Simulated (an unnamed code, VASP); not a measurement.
**Ag (Ag strained to the junction's net): VASP beside the unnamed code**

One calculation is typed for both programs; each brings its own data sets. How far apart do they land? The structure shown is the end of the unnamed-code relaxation below.

Program: the unnamed code. Level of theory: plane waves, with VASP 6.6.1 beside it; PBE. Results are calculated unless marked as measured.

### 1. Set-up

It takes space group R-3m (No. 166, trigonal). Conventional cell: a = 2.968 Å, b = 2.968 Å, c = 7.109 Å, α = 90.00°, β = 90.00°, γ = 120.00°. Nearest to Ag lie 12 Ag at 2.92 to 2.97 Å.

### 2. The unnamed code: relaxation, PBE

The unnamed code runs on its default PAW (the set named soft_2) files.

This run makes the geometry at which the two programs are then compared.

File input.yaml:

```yaml
crystal:
  lattice:
    - [2.968, 0.0, 0.0]
    - [-1.484, 2.5703633984, 0.0]
    - [0.0, 0.0, 7.1305585578]
  atoms:
    - { symbol: Ag, position: [0.0, 0.0, 0.0] }
    - { symbol: Ag, position: [0.3333333333, 0.6666666667, 0.3333333333] }
    - { symbol: Ag, position: [0.6666666667, 0.3333333333, 0.6666666667] }
kpoints:
  mp_grid: { grid: [18, 18, 4] }
scf:
  occupations: { method: fermi_dirac, width: 0.1 }
  max_iter: 150
hamiltonian:
  xc: pbe
relax:
  f_tol: 0.01
  max_steps: 40
  cell: { fix: [a, b, angles] }
```

On the command line:

```sh
dft run input.yaml --threads 4 --pin off --max-ram 12288MiB --backend cpu --events-out ev --progress --plain --runs-dir out
```

Numbers of over 12 decimals in the logs are rounded to 6 here.

Log:

```text
Engine: dft, aarch64-unknown-linux-gnu
Pseudopotentials: kind: paw
Pseudopotential: Ag, paw, valence charge 19, recommended cutoff 420 eV (normal), Ag.paw
Functional definition: PBE
  parameter kappa = 0.804
  parameter beta = 0.066725
  exchange = pbe_x(kappa = kappa, mu = beta*pi^2/3)
  correlation = pbe_c(beta = beta)
Crystal: 3 atoms, lattice volume = 54.398 Å³
Basis set: ecut = 420 eV, 1043 PW (Γ), exchange–correlation on 40×40×96 points (8 copies of the dense FFT grid, shifted against one another)
Bands: 35, of which v1, the nominal top of the filled ones, is band 29 counted from 1 (28 counted from 0)
Symmetry: 36 space group operations
Space group: R-3m (ITA 166), of the structure as read, at distance tolerance 3.8e-5 Å
k-points: 138 of 1296
Non-local potential: Ag, projectors of the file, l = 0: 3, l = 1: 2, l = 2: 2, l = 3: 1
PAW form: soft (Blöchl's): semilocal exchange-correlation on the pseudo side does not see the compensation charge
PAW one-centre angular grid: Ag, 590 points (default); XC on 64 Gauss nodes
Initial density: superposition of atomic densities (neutral atoms: chi_scale 0, normalization atom), corrected by the library's trained network
Initial wavefunctions: pseudopotential atomic-orbital guess
Functional: x = pbe(κ = 0.804, μ = 0.219515), c = pbe(β = 0.066725)
SCF iter   1: F=—  HF=-22771.666202 eV  |F-HF|=—  |Δ(HF+E_count)|=         —  Δρ=7.90e-4  dr2=7.65e-5  ethr=1.77e-3  ⟨swp⟩=5.5  Hψ=16281  notcnv=0  defer=38
preconditioner: auto → Kerker (q_TF=auto, 2.750 Å⁻¹)  [metal: Δε(μ)=0.010 eV  Ē_g=11.227 eV  σ=0.100 eV  W_gap=0.02  n_scr=24 (ndim 8)  ℏωp=28.9 eV  f_vac=0.000  D(μ)=0.86/eV (n_scr^D=2)]
SCF iter   2: F=—  HF=-22771.667260 eV  |F-HF|=—  |Δ(HF+E_count)|=   1.06e-3  Δρ=4.21e-4  dr2=1.50e-5  ethr=1.34e-7  ⟨swp⟩=3.0  Hψ=11955  notcnv=0  defer=46
SCF iter   3: F=—  HF=-22771.667362 eV  |F-HF|=—  |Δ(HF+E_count)|=   1.02e-4  Δρ=1.05e-4  dr2=1.16e-6  ethr=2.63e-8  ⟨swp⟩=2.0  Hψ=6982  notcnv=0  defer=46
iter 4 did not close the SCF: its close was put off for the readings that it lacked (scf_convergence_deferred on its scf_iter line)
SCF iter   4: F=-22771.667370 eV  HF=-22771.667370 eV  |F-HF|=4.62e-8  |Δ(HF+E_count)|=   7.17e-6  Δρ=1.15e-5  dr2=2.12e-8  ethr=2.03e-9  ⟨swp⟩=2.0  Hψ=6996  notcnv=0  defer=46
iter 5 did not close the SCF: its close was put off for the readings that it lacked (scf_convergence_deferred on its scf_iter line)
SCF iter   5: F=-22771.667370 eV  HF=-22771.667370 eV  |F-HF|=1.49e-10  |Δ(HF+E_count)|=   5.18e-8  Δρ=1.49e-6  dr2=8.30e-10  ethr=3.72e-11  ⟨swp⟩=2.0  Hψ=7021  notcnv=0  defer=46
SCF iter   6: F=-22771.667370 eV  HF=-22771.667370 eV  |F-HF|=1.82e-11  |Δ(HF+E_count)|=  4.04e-10  Δρ=3.23e-7  dr2=2.91e-11  ethr=1.46e-12  ⟨swp⟩=1.0  Hψ=12236  notcnv=0
SCF 1 converged in 6 iterations: F = -22771.667370 eV  dr2 = 2.91e-11
  greatest PAW one-centre occupation: 1.000 electrons in one spin orbital (limit 2), on the Ag atom at site 2 (counted from 0), in its partial waves of l = 0
relax step   1: F+E_penalty+E_count = -22771.66736960 eV  Δ(F+E_penalty+E_count) = +0.000e0 eV  max|allowed force component| = 3.352e-27 eV/Å  Δτ_max = 0.0000 Å  P = -1.346 GPa  Ω = 54.398 Å³  fix = [a, b, alpha, beta, gamma]  reactions: a -1.800, b -1.800 GPa  (6 SCF iters, dr2 threshold 1.00e-7 eV, accepted)
[...]
relax step   2: F+E_penalty+E_count = -22771.66766266 eV  Δ(F+E_penalty+E_count) = -2.931e-4 eV  max|allowed force component| = 2.632e-27 eV/Å  Δτ_max = 0.0000 Å  P = -1.004 GPa  Ω = 54.187 Å³  energy of the carried Pulay correction = +8.356e-5 eV  fix = [a, b, alpha, beta, gamma]  reactions: a -1.568, b -1.568 GPa  (4 SCF iters, dr2 threshold 3.00e-7 eV, accepted)
[...]
relax step   3: F+E_penalty+E_count = -22771.66766197 eV  Δ(F+E_penalty+E_count) = +6.824e-7 eV  max|allowed force component| = 3.600e-27 eV/Å  Δτ_max = 0.0000 Å  P = -1.081 GPa  Ω = 54.233 Å³  energy of the carried Pulay correction = +6.507e-5 eV  fix = [a, b, alpha, beta, gamma]  reactions: a -1.620, b -1.620 GPa  (4 SCF iters, dr2 threshold 3.87e-8 eV, accepted)
[...]
relax step   4: F+E_penalty+E_count = -22771.66758707 eV  Δ(F+E_penalty+E_count) = +7.491e-5 eV  max|allowed force component| = 4.675e-29 eV/Å  Δτ_max = 0.0000 Å  P = -1.080 GPa  Ω = 54.233 Å³  fix = [a, b, alpha, beta, gamma]  reactions: a -1.619, b -1.619 GPa  stress off target by 7.97e-5 GPa on what of the cell is left free  SCF on the basis re-selected at this cell (its energy is not comparable with the rows above)  (4 SCF iters)
basis re-selected at this cell: Δ(F+E_penalty+E_count) = +7.491e-5 eV, ΔP = +0.001 GPa vs the last step (what re-selecting the basis moved, of the pressure what is left beyond the Pulay correction that the steps carried, after the strain that the cell walked since its last selection, with what the two solves' SCF thresholds leave and, on support functions, any second-order correction that the steps lacked; it is no m [...]
SCF converged after 4 iterations
Free energy (F): -22771.667587 eV
Harris-Foulkes:  -22771.667587 eV  (|F-HF|=3.64e-12)
Internal energy: -22771.639759 eV  (E = F + TS)
E sigma→0 (E₀):  -22771.653673 eV
Entropy (-TS):   -0.027828 eV (-9.276 meV/atom)
Fermi energy:    16.085369 eV
--- Per-component energies (eV) ---
  E_band       = -766.359270
  E_kinetic    = 1580.497216
  E_local      = -6855.082372  (includes V_loc(G=0)·N_el)
  E_nonlocal   = 240.278542
  E_hartree    = 3103.202115
  E_xc         = -553.872551
  E_vxc        = -703.676795  (∫ρ·V_xc dr)
  E_paw        = -11706.172150  (= ΣΔE_a)
  E_vpaw       = -1234.780687  (= ΣTr[D̂ρ^β])
  E_aug_tail   = 0.000964  (compensation charges beyond the density's cutoff)
  E_ewald      = -8580.491521
  E_smearing   = -0.027828  (= −TS)
  E_closure    = -0.000000  (closes the sum)
  Σ components = -22771.667587   (vs F -22771.667587, Δ=0.00e0)
--- Forces (eV/Å), atoms counted from 1 ---
  atom   1  Ag     0.00000000    -0.00000000     0.00000000
  atom   2  Ag    -0.00000000     0.00000000     0.00000000
  atom   3  Ag    -0.00000000     0.00000000    -0.00000000
  max |Σ_I F_I| component: 6.45e-29 eV/Å
--- Stress (GPa, compression-positive) ---
       -1.619271      -0.000000      -0.000000
       -0.000000      -1.619271      -0.000000
       -0.000000      -0.000000      -0.000080
  P = ⅓ Tr σ = -1.0795 GPa (-10.795 kbar)
--- Relaxed structure (3 steps of the walk, 3 accepted, 1 SCFs on fresh bases) ---
  F+E_penalty+E_count = -22771.66758707 eV   max|allowed force component| = 4.675e-29 eV/Å   (the final SCF, on the basis selected at the relaxed cell)
  cell:  # Å, volume = 54.2334 Å³
    - [2.968000, 0, 0]
    - [-1.484000, 2.570363, 0]
    - [0, 0, 7.108996]
  atoms:
    - { symbol: Ag, position: [0, 0, 0] }
    - { symbol: Ag, position: [0.333333, 0.666667, 0.333333] }
    - { symbol: Ag, position: [0.666667, 0.333333, 0.666667] }
```

Run time: 13 s. Hardware: 4 threads of Arm Neoverse N1, shared host; peak memory 0.47 GiB.

The column dr2 measures how far the density is from self-consistency, as an energy; F and HF (Harris–Foulkes) agree once it is small.

### 3. VASP: single point, PBE

The same cell, functional, mesh and smearing now go to VASP, with its own data sets.

Lines of VASP's logs that name or quote its potential files are left out.

File INCAR:

```
SYSTEM = Ag
ALGO     = Normal         ! electronic algorithm
EDIFF    = 1E-6           ! SCF threshold, eV
ENCUT    = 520            ! plane-wave cutoff, eV
GGA      = PE             ! functional
ISIF     = 2              ! what is computed and relaxed
ISMEAR   = -1             ! smearing method
LASPH    = .True.         ! aspherical terms in the spheres
LCHARG   = .False.        ! write CHGCAR
LREAL    = .False.        ! projectors in reciprocal space
LWAVE    = .False.        ! write WAVECAR
NBANDS   = 24             ! bands
NELM     = 100            ! most SCF steps
PREC     = Accurate       ! precision mode
SIGMA    = 0.1            ! smearing width, eV
```

File POSCAR:

```
Ag
1.0
    2.9680000000      0.0000000000      0.0000000000
   -1.4840000000      2.5703633984      0.0000000000
    0.0000000000      0.0000000000      7.1089964035
Ag
3
Direct
    0.0000000000      0.0000000000      0.0000000000
    0.3333333333      0.6666666667      0.3333333333
    0.6666666667      0.3333333333      0.6666666667
```

File KPOINTS:

```
k-points
0
Gamma
  18 18 4
  0 0 0
```

The projector-augmented-wave data sets are Ag (PBE family, release 64).

On the command line:

```sh
mpirun -np 1 vasp_std > vasp.out
```

Log:

```text
[banner, memory and clock lines left out]
POSCAR found type information on POSCAR Ag
 POSCAR found :  1 types and       3 ions
 LDA part: xc-table for (Slater+PW92), standard interpolation
 POSCAR, INCAR and KPOINTS ok, starting setup
 FFT: planning ... GRIDC
 FFT: planning ... GRID_SOFT
 FFT: planning ... GRID
 WAVECAR not read
 entering main loop
N       E                     dE             d eps       ncg     rms          rms(c)
DAV:   1     0.207891610546E+03    0.20789E+03   -0.16471E+04  6632   0.132E+03
DAV:   2    -0.537198527586E+01   -0.21326E+03   -0.19833E+03  6976   0.305E+02
DAV:   3    -0.885824688220E+01   -0.34863E+01   -0.34737E+01  7920   0.455E+01
DAV:   4    -0.887116756219E+01   -0.12921E-01   -0.12920E-01  7352   0.267E+00
DAV:   5    -0.887130163648E+01   -0.13407E-03   -0.13407E-03  8032   0.298E-01    0.778E+00
DAV:   6    -0.818481992560E+01    0.68648E+00   -0.19838E+00  6992   0.129E+01    0.518E+00
DAV:   7    -0.816712074559E+01    0.17699E-01   -0.22566E-02  7312   0.114E+00    0.299E+00
DAV:   8    -0.816005536684E+01    0.70654E-02   -0.17842E-03  7384   0.317E-01    0.123E-01
DAV:   9    -0.816007273380E+01   -0.17367E-04   -0.30619E-05  7872   0.374E-02    0.303E-02
DAV:  10    -0.816009509580E+01   -0.22362E-04   -0.13752E-05  7480   0.318E-02    0.225E-03
DAV:  11    -0.816009484881E+01    0.24699E-06   -0.17169E-07  4864   0.334E-03
   1 F= -.81600948E+01 E0= -.81462007E+01  d E =-.277884E-01
```

Parts of OUTCAR (step 3):

```text
 ion  position               nearest neighbor table
   1  0.000  0.000  0.000-   2 2.92   3 2.92   2 2.92   3 2.92   3 2.92   2 2.92
   2  0.333  0.667  0.333-   1 2.92   1 2.92   1 2.92   3 2.92   3 2.92   3 2.92
   3  0.667  0.333  0.667-   1 2.92   1 2.92   1 2.92   2 2.92   2 2.92   2 2.92

   3 primitive cells build up your supercell.

   3 primitive cells build up your supercell.

----------------------------------------------------------------------------------------

  volume of cell :      18.0778

  direct lattice vectors                    reciprocal lattice vectors
     1.484000000  0.856787800 -2.369665468     0.336927224  0.194525023 -0.140666832
     0.000000000 -1.713575599 -2.369665468     0.000000000 -0.389050047 -0.140666832
    -1.484000000  0.856787799 -2.369665468    -0.336927224  0.194525023 -0.140666832

 Following reciprocal coordinates:
            Coordinates               Weight
  0.000000  0.000000  0.000000      1.000000
  0.055556  0.000000  0.000000      6.000000
  0.111111  0.000000  0.000000      6.000000
  0.166667 -0.000000  0.000000      6.000000
  0.222222 -0.000000  0.000000      6.000000
  0.277778  0.000000  0.000000      6.000000
  0.333333 -0.000000  0.000000      6.000000
  0.388889  0.000000  0.000000      6.000000
  0.444444 -0.000000  0.000000      6.000000
  0.500000 -0.000000  0.000000      3.000000
  0.055556  0.055556  0.000000      6.000000
  0.111111  0.055556  0.000000     12.000000
  0.166667  0.055556  0.000000     12.000000
  0.222222  0.055556  0.000000     12.000000
[...]
8       3.3557      2.00000
      9       3.3907      2.00000
     10       3.5634      2.00000
     11       4.2166      2.00000
     12       4.3786      2.00000
     13       4.3889      2.00000
     14       4.5262      2.00000
     15       4.7355      2.00000
     16       5.3626      2.00000
     17       8.1050      0.02133
     18       8.7603      0.00003
     19      12.7030      0.00000
     20      15.9384      0.00000
     21      16.2530      0.00000
     22      17.7022      0.00000
     23      18.0606      0.00000
     24      18.4624      0.00000

 k-point    17 :       0.3889    0.0556    0.0000
  band No.  band energies     occupation
      1       1.6776      2.00000
      2       1.7789      2.00000
      3       1.9992      2.00000
      4       2.1552      2.00000
      5       2.7621      2.00000
      6       2.9680      2.00000
      7       3.2981      2.00000
      8       3.4597      2.00000
      9       3.5091      2.00000
     10       3.5496      2.00000
     11       4.4857      2.00000
     12       4.5431      2.00000
     13       4.5436      2.00000
     14       4.6859      2.00000
     15       4.8045      2.00000
     16       6.3624      1.99999
     17       8.8295      0.00002
     18       9.4997      0.00000
     19      11.2939      0.00000
     20      14.2918      0.00000
     21      14.9379      0.00000
     22      17.5622      0.00000
     23      18.0908      0.00000
     24      19.4205      0.00000

 k-point    18 :       0.4444    0.0556    0.0000
  band No.  band energies     occupation
      1       1.6033      2.00000
      2       1.7262      2.00000
      3       2.0138      2.00000
      4       2.0626      2.00000
      5       2.7974      2.00000
      6       2.8685      2.00000
      7       3.3435      2.00000
      8       3.3956      2.00000
      9       3.6077      2.00000
     10       3.6250      2.00000
     11       4.6102      2.00000
     12       4.6275      2.00000
     13       4.6283      2.00000
     14       4.7758      2.00000
     15       4.8560      2.00000
     16       7.5872      1.31311
     17       8.8980      0.00001
     18       9.3778      0.00000
     19      11.5274      0.00000
     20      12.7866      0.00000
     21      14.0770      0.00000
     22      17.3005      0.00000
     23      18.3481      0.00000
     24      20.4899      0.00000

 k-point    19 :       0.1111    0.1111    0.0000
  band No.  band energies     occupation
      1       1.1868      2.00000
      2       2.2370      2.00000
      3       2.2370      2.00000
      4       2.8072      2.00000
      5       2.9027      2.00000
      6       2.9027      2.00000
      7       3.0285      2.00000
      8       3.0285      2.00000
      9       3.1939      2.00000
     10       3.3370      2.00000
     11       3.6686      2.00000
     12       3.6686      2.00000
     13       3.7996      2.00000
     14       4.1459      2.00000
     15       4.3050      2.00000
     16       4.3050      2.00000
     17       6.3279      2.00000
     18       6.3279      2.00000
     19      16.3210      0.00000
     20      16.3210      0.00000
     21      19.4438      0.00000
     22      19.4438      0.00000
     23      22.2387      0.00000
     24      22.2556      0.00000

 [... further k-points ...]

------------------------ aborting loop because EDIFF is reached ----------------------------------------

  FORCE on cell =-STRESS in cart. coord.  units (eV):
  Direction    XX          YY          ZZ          XY          YZ          ZX
  --------------------------------------------------------------------------------------
  augment   276.50345   276.50345   276.16445     0.00000    -0.00000     0.00000
  -------------------------------------------------------------------------------------
  Total       -0.5823422     -0.5823422     -0.0375434      0.0000000     -0.0000000      0.0000000
  in kB      -17.2037105    -17.2037105     -1.1091171      0.0000000     -0.0000000      0.0000000
  external PRESSURE =     -11.8388461 kB  Pullay stress =       0.0000000 kB

 VOLUME and BASIS-vectors are now :
 -----------------------------------------------------------------------------
  energy-cutoff  :      520.00
  volume of cell :       54.23
      direct lattice vectors                 reciprocal lattice vectors
     2.968000000  0.000000000  0.000000000     0.336927224  0.194525023  0.000000000
    -1.484000000  2.570363398  0.000000000     0.000000000  0.389050047  0.000000000
     0.000000000  0.000000000  7.108996403     0.000000000  0.000000000  0.140666832

 POSITION                                       TOTAL-FORCE (eV/Angst)
 -----------------------------------------------------------------------------------
      0.00000      0.00000      0.00000        -0.000000     -0.000000      0.000000
     -0.00000      1.71358      2.36967         0.000000      0.000000     -0.000000
      1.48400      0.85679      4.73933         0.000000     -0.000000      0.000000
 -----------------------------------------------------------------------------------
    total drift:                               -0.000000      0.000000      0.000000

  FREE ENERGIE OF THE ION-ELECTRON SYSTEM (eV)
  ---------------------------------------------------
  free  energy   TOTEN  =        -8.1600948488 eV

  energy  without entropy=       -8.1323064868  energy(sigma->0) =       -8.14620067

[... 5 further parts left out ...]
```

The run ends at a pressure of -1.18 GPa.

### 4. Side by side

Known differences besides the potentials themselves: the data sets hold 57 valence electrons in the unnamed code (on its default PAW (the set named soft_2) files) and 33 in VASP; the cutoff is 420 eV in the unnamed code and 520 eV in VASP; the unnamed code's pressure holds a Pulay correction, VASP's none. Total energies have different zeros and are not compared.

Both answers:

| quantity | unnamed code | VASP | difference |
| --- | --- | --- | --- |
| pressure (GPa) | -1.08 | -1.18 | +0.10 |

### 5. Results

| Item | Value |
| --- | --- |
| difference in pressure (single point, PBE) | 0.10 GPa |

What this shows: The difference in pressure is 0.10 GPa (single point, PBE), within the 1 GPa picked in this series as the mark of a large difference. The data sets hold unlike numbers of valence electrons (57 in the unnamed code and 33 in VASP), so part of the differences may come from the potentials. 1 further pair of this series is not shown here. Such differences can come from data sets, numerical settings and the points named under the comparisons, not from the functional's error against experiment.

[Lines on the potential files, build, host, timing and source positions are cut from VASP's logs without a mark.]

[Logs are printed without paths, hosts, clocks, repeated set-up lines and the standing remarks that a program may print on its own settings, such as how far it seeks lower states.]

[Hosts, paths, dates, database ids (printed as entryN), source tags and the programs' standing remarks are cut or masked in the printed files.]

[VASP runs that did not converge can be left out without a line of their own.]
